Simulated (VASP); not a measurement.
Given:

```
CELL_PARAMETERS angstrom
      3.79059     0.00000     0.00000
     -1.89529     3.28274     0.00000
      0.00000     0.00000     5.66608
ATOMIC_POSITIONS crystal
  Si 0.00000 0.00000 0.00000
  Si 0.00000 0.00000 0.50000
  Ge 0.33333 0.66667 0.25000
  Ge 0.66667 0.33333 0.75000
```

These are PBEsol GGA, VASP's PBE PAW potentials (set 64) (plane waves; VASP 6.6.1) values and carry that method's errors. Numerical set-up: 500 eV cut-off, 9×9×6 Γ-centred mesh, first-order Methfessel-Paxton smearing of 0.10 eV, potentials Si Ge_d.

Energy and stress use the plane-wave basis of the starting cell.

The ions, cell shape and volume at an external pressure of 5.0 GPa are relaxed. Which structure does the run end with?

```
CELL_PARAMETERS angstrom
      3.65065     0.00000     0.00000
     -1.82532     3.16155     0.00000
      0.00000     0.00000     5.77828
ATOMIC_POSITIONS crystal
  Si 0.00000 0.00000 0.00000
  Si 0.00000 0.00000 0.50000
  Ge 0.33333 0.66667 0.25000
  Ge 0.66667 0.33333 0.75000
```
Space group P6_3/mmc (194), at a tolerance of 0.03 Å.

How do energy and volume change from the first to the last step?

The energy (σ→0) changes by +2.4 meV/atom and the volume by -5.4 %, in 8 ionic steps.

The structure was generated: SiGe was put into the NiAs type type (P6_3/mmc), which need not be its known phase. This run relaxes it under an external pressure of 5 GPa. Symmetry was kept, so distortions that lower it aren't found.
